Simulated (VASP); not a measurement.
# Nb3W (an interface model) in VASP: work function with PBE

Aim: the work function of Nb3W (an interface model) with PBE.

Everything below comes from runs of VASP 6.6.1. Logs are shortened: lines on timing, memory, paths and dates and some standing lists are left out, and cuts for length are marked.

**1. Starting point**

The cell holds a interface, 4 atoms: a = 2.866 Å, b = 2.866 Å, c = 19.879 Å, α = 90.00°, β = 90.00°, γ = 109.47°.

The cell was built by a generator and needn't be a form met in nature.

**2. Work function, PBE**

File INCAR:

```
SYSTEM = Nb3W
PREC = Accurate
ENCUT = 520
EDIFF = 1E-7
ISMEAR = 1
SIGMA = 0.1
LREAL = .FALSE.
LASPH = .TRUE.
NELM = 80
ALGO = Normal
ISIF = 2
LWAVE = .FALSE.
LCHARG = .TRUE.
LDIPOL = .TRUE.
IDIPOL = 3
DIPOL = 0.5 0.5 0.489
GGA = PE
LELF = .TRUE.
LVHAR = .TRUE.
LVACPOTAV = .TRUE.
```

File KPOINTS:

```
Automatic mesh
0
G
  12 12 1
  0 0 0
```

File POSCAR:

```
Nb3W                                    
1.0
    2.8655568500      0.0000000000      0.0000000000
   -0.9551856200      2.7016728600      0.0000000000
    0.0000000000      0.0000000000     19.8794566000
  Nb              W             
     3     1
Selective dynamics
Direct
     0.0000000000000000    0.0000000000000000    0.3018191199999976   F   F   F
     0.5000000000000000    0.5000000000000000    0.4145401223513058   T   T   T
     0.0000000000000000    0.0000000000000000    0.5311125390646346   T   T   T
     0.0000000000000000    0.0000000000000000    0.6601011055311774   T   T   T
```

Potentials or basis: VASP PAW PBE potentials, release 64 (Nb_sv, W_sv).

Run with:

```
$ cat potpaw_PBE.64/Nb_sv/POTCAR potpaw_PBE.64/W_sv/POTCAR > POTCAR
$ mpirun -np 1 vasp_std > vasp.out
```

OUTCAR:

```text
SYSTEM = Nb3W
   PREC = Accurate
   ENCUT = 520
   EDIFF = 1E-7
   ISMEAR = 1
   LREAL = .FALSE.
   LASPH = .TRUE.
   NELM = 80
   ISIF = 2
   GGA = PE

 ion  position               nearest neighbor table
   1  0.000  0.000  0.302-   2 2.79   2 2.79
   2  0.500  0.500  0.415-   1 2.79   1 2.79   3 2.85   3 2.85
   3  0.000  0.000  0.531-   4 2.56   2 2.85   2 2.85
   4  0.000  0.000  0.660-   3 2.56

  LATTYP: Found a base centered orthorhombic cell.
 ALAT       =     3.3088599969
 B/A-ratio  =     1.4142135723
 C/A-ratio  =     6.0079473350

  Lattice vectors:

 A1 = (   2.8655568500,   0.0000000000,   0.0000000000)
 A2 = (  -0.9551856200,   2.7016728600,   0.0000000000)
 A3 = (   0.0000000000,   0.0000000000,  19.8794566000)

Analysis of symmetry for initial positions (statically):
=====================================================================
 Subroutine PRICEL returns:
 Original cell was already a primitive cell.

 Routine SETGRP: Setting up the symmetry group for a
 base centered orthorhombic supercell.

 Subroutine GETGRP returns: Found  4 space group operations
 (whereof  4 operations were pure point group operations)
 out of a pool of  8 trial point group operations.

The static configuration has the point symmetry C_2v.

Analysis of symmetry for dynamics (positions and initial velocities):
=====================================================================
 Subroutine PRICEL returns:
 Original cell was already a primitive cell.

 Routine SETGRP: Setting up the symmetry group for a
 base centered orthorhombic supercell.

 Subroutine GETGRP returns: Found  4 space group operations
 (whereof  4 operations were pure point group operations)
 out of a pool of  8 trial point group operations.

The dynamic configuration has the point symmetry C_2v.

Analysis of constrained symmetry for selective dynamics:
=====================================================================
 Subroutine PRICEL returns:
 Original cell was already a primitive cell.

 Routine SETGRP: Setting up the symmetry group for a
 base centered orthorhombic supercell.

 Subroutine GETGRP returns: Found  4 space group operations
 (whereof  4 operations were pure point group operations)
 out of a pool of  8 trial point group operations.

The constrained configuration has the point symmetry C_2v.

 Subroutine INISYM returns: Found  4 space group operations
 (whereof  4 operations are pure point group operations),
 and found     1 'primitive' translations

----------------------------------------------------------------------------------------

                                     Primitive cell

  volume of cell :     153.9027

  direct lattice vectors                    reciprocal lattice vectors
     2.865556850  0.000000000  0.000000000     0.348972312  0.123380347  0.000000000
    -0.955185620  2.701672860  0.000000000     0.000000000  0.370141039  0.000000000
     0.000000000  0.000000000 19.879456600     0.000000000  0.000000000  0.050303186

  length of vectors
     2.865556850  2.865556806 19.879456600     0.370141034  0.370141039  0.050303186

  position of ions in fractional coordinates (direct lattice)
     0.000000000  0.000000000  0.301819120
     0.500000000  0.500000000  0.414540122
     0.000000000  0.000000000  0.531112539
     0.000000000  0.000000000  0.660101106

  ion indices of the primitive-cell ions
   primitive index   ion index
                 1           1
                 2           2
                 3           3
                 4           4

----------------------------------------------------------------------------------------

 KPOINTS: Automatic mesh

Automatic generation of k-mesh.
 Grid dimensions read from file:
 generate k-points for:   12   12    1

 Generating k-lattice:

  Cartesian coordinates                     Fractional coordinates (reciprocal lattice)
     0.029081026  0.010281696  0.000000000     0.083333333  0.000000000  0.000000000
     0.000000000  0.030845087  0.000000000     0.000000000  0.083333333  0.000000000
     0.000000000  0.000000000  0.050303186     0.000000000  0.000000000  1.000000000

  Length of vectors
     0.030845086  0.030845087  0.050303186

  Shift w.r.t. Gamma in fractional coordinates (k-lattice)
     0.000000000  0.000000000  0.000000000

 Subroutine IBZKPT returns following result:
 ===========================================

 Found     43 irreducible k-points:

 Following reciprocal coordinates:
            Coordinates               Weight
  0.000000  0.000000  0.000000      1.000000
  0.083333  0.000000  0.000000      4.000000
  0.166667  0.000000  0.000000      4.000000
  0.250000  0.000000  0.000000      4.000000
  0.333333  0.000000  0.000000      4.000000
  0.416667  0.000000  0.000000      4.000000
[... 16 lines left out ...]
  0.500000  0.166667  0.000000      4.000000
 -0.416667  0.166667  0.000000      4.000000
 [... further k-points ...]
   k-points           NKPTS =     43   k-points in BZ     NKDIM =     43   number of bands    NBANDS=     31
   number of dos      NEDOS =    301   number of ions     NIONS =      4
   total plane-waves  NPLWV =  86400
   dimension x,y,z NGX =    24 NGY =   24 NGZ =  150
   dimension x,y,z NGXF=    48 NGYF=   48 NGZF=  300
   ions per type =               3   1
   NGX,Y,Z   is equivalent  to a cutoff of  13.92, 13.92, 12.54 a.u.
   NGXF,Y,Z  is equivalent  to a cutoff of  27.85, 27.85, 25.09 a.u.
 SYSTEM =  Nb3W
   PREC   = accura    normal or accurate (medium, high low for compatibility)
   ISTART =      0    job   : 0-new  1-cont  2-samecut
   ICHARG =      2    charge: 1-file 2-atom 10-const
   ISPIN  =      1    spin polarized calculation?
   LNONCOLLINEAR =      F non collinear calculations
   LSORBIT =      F    spin-orbit coupling
   LASPH  =      T    aspherical Exc in radial PAW
   ENCUT  =  520.0 eV  38.22 Ry    6.18 a.u.   5.33  5.33 36.96*2*pi/ulx,y,z
   NELM   =     80;   NELMIN=  2; NELMDL= -5     # of ELM steps
   EDIFF  = 0.1E-06   stopping-criterion for ELM
   LREAL  =      F    real-space projection
   EDIFFG = 0.1E-05   stopping-criterion for IOM
   NSW    =      0    number of steps for IOM
   IBRION =     -1    ionic relax: 0-MD 1-quasi-New 2-CG
   NFREE  =      0    steps in history (QN), initial steepest desc. (CG)
   ISIF   =      2    stress and relaxation
   ISYM   =      2    0-nonsym 1-usesym 2-fastsym
   POTIM  = 0.5000    time-step for ionic-motion
   TEBEG  =    0.0;   TEEND  =   0.0 temperature during run
   PSTRESS=    0.0 pullay stress
   NELECT =      53.0000    total number of electrons
   NUPDOWN=      -1.0000    fix difference up-down
   EMIN   =  10.00;   EMAX   =-10.00  energy-range for DOS
   EFERMI =   0.00;   METHOD = LEGACY
   ISMEAR =     1;   SIGMA  =   0.10  broadening in eV -4-tet -1-fermi 0-gaus
   EFERMI_NEDOS =   21; number of points for ismear=-14 and -15
   IALGO  =     38    algorithm
   IMIX   =      4    mixing-type and parameters
     AMIX     =   0.40;   BMIX     =  1.00
     AMIX_MAG =   1.60;   BMIX_MAG =  1.00
  volume/ion in A,a.u.               =      38.48       259.65
  Fermi-wavevector in a.u.,A,eV,Ry     =   1.147496  2.168454 17.915446  1.316748
  Thomas-Fermi vector in A             =   2.284176
   LORBIT       =      0    0 simple, 1 ext, 2 COOP (PROOUT), +10 PAW based schemes
   GGA     = PE    functional components
   LHFCALC =     F    Hartree Fock is set to
   AEXX    =    0.0000 exact exchange contribution
   IVDW    =     0    specifies the selected vdW correction
   LEPSILON=     F    determine dielectric tensor
   LRPA    =     F    only Hartree local field effects (RPA)
 non-spin polarized calculation
 Methfessel and Paxton  Order N= 1 SIGMA  =   0.10
  energy-cutoff  :      520.00
  volume of cell :      153.90
 maximum number of plane-waves:      4176
 NGX is ok and might be reduce to    24
   NGX = 11   NGY = 11   NGZ = 73

 dipolmoment           0.000000      0.000000     -0.013724 electrons x Angstroem

 number of electron      52.9999998 magnetization

 dipolmoment           0.000000      0.000000      0.020236 electrons x Angstroem

 Free energy of the ion-electron system (eV)
  ---------------------------------------------------
  ext. energy  EPLUGINS =         0.00000000
  ---------------------------------------------------
  free energy    TOTEN  =       -39.90649579 eV

  energy without entropy =      -39.90268344  energy(sigma->0) =      -39.90522500

 E-fermi :   2.6370     XC(G=0):  -6.9640

 val. band max:        2.6354538650   @ k =   0.2500   0.0833   0.0000
 cond. band min:       2.6388425681   @ k =  -0.1667   0.1667   0.0000
 fundamental gap:      0.0033887031
 Fermi energy:         2.6370459898

 k-point     1 :       0.0000    0.0000    0.0000
  band No.  band energies     occupation
      1     -71.1087      2.00000
      2     -51.9594      2.00000
      3     -51.7641      2.00000
      4     -51.6388      2.00000
      5     -35.3894      2.00000
      6     -35.0056      2.00000
[... 23 lines left out ...]
     30       4.3101     -0.00000
     31       4.3604     -0.00000

 k-point     2 :       0.0833    0.0000    0.0000
  band No.  band energies     occupation
      1     -71.1063      2.00000
      2     -51.9498      2.00000
      3     -51.7551      2.00000
      4     -51.6336      2.00000
      5     -35.3847      2.00000
      6     -35.0267      2.00000
[... 23 lines left out ...]
     30       3.7687     -0.00000
     31       4.5427     -0.00000

 k-point     3 :       0.1667    0.0000    0.0000
  band No.  band energies     occupation
      1     -71.0996      2.00000
      2     -51.9232      2.00000
      3     -51.7300      2.00000
      4     -51.6201      2.00000
      5     -35.3720      2.00000
      6     -35.1039      2.00000
[... 23 lines left out ...]
     30       3.8185     -0.00000
     31       4.4845     -0.00000

 k-point     4 :       0.2500    0.0000    0.0000
  band No.  band energies     occupation
      1     -71.0905      2.00000
      2     -51.8864      2.00000
      3     -51.6939      2.00000
      4     -51.6031      2.00000
      5     -35.3546      2.00000
      6     -35.2346      2.00000
[... 635 lines left out ...]
     30       4.1827     -0.00000
     31       4.8300      0.00000

 k-point    23 :       0.5000    0.1667    0.0000
  band No.  band energies     occupation
      1     -71.0653      2.00000
      2     -51.7941      2.00000
      3     -51.5953      2.00000
      4     -51.5499      2.00000
      5     -35.4847      2.00000
      6     -35.3079      2.00000
[... 23 lines left out ...]
     30       4.1606     -0.00000
     31       4.4159     -0.00000

 k-point    24 :      -0.4167    0.1667    0.0000
  band No.  band energies     occupation
      1     -71.0686      2.00000
      2     -51.8116      2.00000
      3     -51.6177      2.00000
      4     -51.5451      2.00000
      5     -35.4356      2.00000
      6     -35.3147      2.00000
[... 23 lines left out ...]
     30       3.8673     -0.00000
     31       4.3934     -0.00000

 [... further k-points ...]
[... 5 lines left out ...]
  --------------------------------------------------------------------------------------
  -------------------------------------------------------------------------------------
  Total       -6.2351844     -6.2461036     -0.1657808     -0.0154425      0.0000000      0.0000000
  in kB      -64.9102953    -65.0239684     -1.7258323     -0.1607613      0.0000000      0.0000000
  external PRESSURE =     -43.8866987 kB  Pullay stress =       0.0000000 kB

 VOLUME and BASIS-vectors are now :
 -----------------------------------------------------------------------------
  energy-cutoff  :      520.00
  volume of cell :      153.90
      direct lattice vectors                 reciprocal lattice vectors
     2.865556850  0.000000000  0.000000000     0.348972312  0.123380347  0.000000000
    -0.955185620  2.701672860  0.000000000     0.000000000  0.370141039  0.000000000
     0.000000000  0.000000000 19.879456600     0.000000000  0.000000000  0.050303186

 POSITION                                       TOTAL-FORCE (eV/Angst)
 -----------------------------------------------------------------------------------
      0.00000      0.00000      6.00000        -0.000000      0.000000      0.026545
      0.95519      1.35084      8.24083        -0.000000      0.000000     -0.005122
      0.00000      0.00000     10.55823         0.000000      0.000000     -0.018987
      0.00000      0.00000     13.12245        -0.000000      0.000000     -0.002436
 -----------------------------------------------------------------------------------
    total drift:                               -0.000000     -0.000000     -0.000464

  FREE ENERGIE OF THE ION-ELECTRON SYSTEM (eV)
  ---------------------------------------------------
  free  energy   TOTEN  =       -39.9064957858 eV

  energy  without entropy=      -39.9026834433  energy(sigma->0) =      -39.90522500

 vacuum level on the upper side and lower side of the slab         7.649         7.174
```

Run time: 5.1 min. Hardware: 1 thread of Intel Xeon Platinum 8375C at 2.90GHz (Ice Lake), shared host; peak memory 0.4 GiB.

Results:

| Property | Result |
| --- | --- |
| Free energy | -39.9065 eV |
| Largest force | 0.027 eV/Å |
| Band gap on the k mesh | none (metal or under the smearing width) |
| Work function of the upper face | 5.01 eV |
| Work function of the lower face | 4.54 eV |

Forces on the atoms (eV/Å):
```
Nb   0.000  0.000  0.027
Nb   0.000  0.000 -0.005
Nb   0.000  0.000 -0.019
W    0.000  0.000 -0.002
```
